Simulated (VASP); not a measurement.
OSZICAR of a VASP run on InAgO2 (space group R-3m):

OSZICAR:
```
       N       E                     dE             d eps       ncg     rms          rms(c)
DAV:   1     0.350245531055E+03    0.35025E+03   -0.18035E+04  1944   0.196E+03
DAV:   2     0.153684189593E+02   -0.33488E+03   -0.32093E+03  2134   0.478E+02
DAV:   3    -0.218579922097E+02   -0.37226E+02   -0.36682E+02  2360   0.158E+02
DAV:   4    -0.230778532712E+02   -0.12199E+01   -0.12164E+01  2182   0.300E+01
DAV:   5    -0.231211879552E+02   -0.43335E-01   -0.43329E-01  2654   0.559E+00    0.143E+01
DAV:   6    -0.194996751063E+02    0.36215E+01   -0.17828E+01  2956   0.509E+01    0.960E+00
DAV:   7    -0.194352704090E+02    0.64405E-01   -0.14635E+00  2012   0.127E+01    0.443E+00
DAV:   8    -0.194221854402E+02    0.13085E-01   -0.32713E-01  2586   0.480E+00    0.196E+00
DAV:   9    -0.194125360503E+02    0.96494E-02   -0.66854E-02  3072   0.318E+00    0.311E-01
DAV:  10    -0.194120782503E+02    0.45780E-03   -0.73335E-03  2352   0.955E-01    0.138E-01
DAV:  11    -0.194122136879E+02   -0.13544E-03   -0.16520E-03  2580   0.332E-01    0.431E-02
DAV:  12    -0.194122770899E+02   -0.63402E-04   -0.79067E-05  2122   0.103E-01    0.336E-02
DAV:  13    -0.194122750359E+02    0.20540E-05   -0.19890E-05  2714   0.473E-02    0.148E-02
DAV:  14    -0.194122760244E+02   -0.98850E-06   -0.34368E-06  2128   0.210E-02
   1 F= -.19412276E+02 E0= -.19412274E+02  d E =-.349822E-05
```

Question: Which electronic solver shows in the log?

Answer: It is blocked Davidson (ALGO = Normal, or the opening steps of other solvers). The INCAR had ALGO = Normal.

Question: Can the final energy be trusted as converged?

Answer: Self-consistency was reached. It stopped with EDIFF = 1E-6, NELM = 100 (PBE GGA, plane waves, VASP's PBE PAW potentials (set 64)).

The structure comes from a computed database's InAgO2 entry (R-3m); how it stands against other phases isn't given here. It was relaxed first.
